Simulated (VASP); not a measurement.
Method: PBE GGA, VASP's PBE PAW potentials (set 64) (plane waves; VASP).

The input files of a VASP run:

### INCAR
```
# general
SYSTEM  = Bi
PREC    = Accurate
ENCUT   = 400
LREAL   = .FALSE.   # projection in real space or not
LASPH   = .TRUE.   # aspherical one-centre terms
NBANDS  = 23

# electronic loop
EDIFF   = 1E-6
NELM    = 100
ALGO    = Normal
LMAXMIX = 4   # l cut-off of mixed one-centre charges

# smearing
ISMEAR  = 1   # Methfessel-Paxton
SIGMA   = 0.1   # width (eV)

# functional
GGA     = PE   # PBE

# ions
ISIF    = 2   # forces and stress, cell fixed

# output
LWAVE   = .FALSE.
LCHARG  = .FALSE.
```

KPOINTS:
```
K-points
0
Gamma
  9 9 9
0 0 0
```

### POSCAR
```
Bi
1
    4.0758750000    -2.2930430000     0.0000000000
    4.0758750000     2.2930430000     0.0000000000
    2.8602970000     0.0000000000     3.6283500000
Bi
2
Direct
  0.2340000000   0.2340000000   0.2340000000
  0.7717770000   0.7717770000   0.7660000000
```

POTCAR, in this order: Bi_d (PBE.64 set). Program: vasp_std.

Q: Predict the energy per atom (σ→0), pressure, largest force.

A: 
```yaml
energy per atom (σ→0): -3.840 eV/atom
pressure: 4.52 GPa
largest_force: 0.660 eV/Å
```

File OSZICAR:
```
...
DAV:   5    -0.768659835853E+01   -0.25658E-01   -0.25657E-01 13421   0.421E+00    0.113E+00
DAV:   6    -0.768187212396E+01    0.47262E-02   -0.14153E-02 12914   0.124E+00    0.671E-01
DAV:   7    -0.768040101828E+01    0.14711E-02   -0.10381E-02 12281   0.111E+00    0.106E-01
DAV:   8    -0.768063076486E+01   -0.22975E-03   -0.12061E-03 11216   0.365E-01    0.271E-02
DAV:   9    -0.768065695985E+01   -0.26195E-04   -0.57106E-05 13559   0.565E-02    0.852E-03
DAV:  10    -0.768065527271E+01    0.16871E-05   -0.75295E-06 11188   0.278E-02    0.212E-03
DAV:  11    -0.768065552726E+01   -0.25455E-06   -0.44100E-07  8007   0.561E-03
   1 F= -.76806555E+01 E0= -.76807069E+01  d E =0.154226E-03
```

The crystal is Bi in a distorted A7 structure: the cell is strained and the atoms are shifted off their ideal sites, which lowers the symmetry from rhombohedral to monoclinic (C2/m). Neither cell nor atoms were relaxed, and spin–orbit coupling was left out. The run is one of a series of settings (NBANDS = 23 against the base run), some of them coarse on purpose.
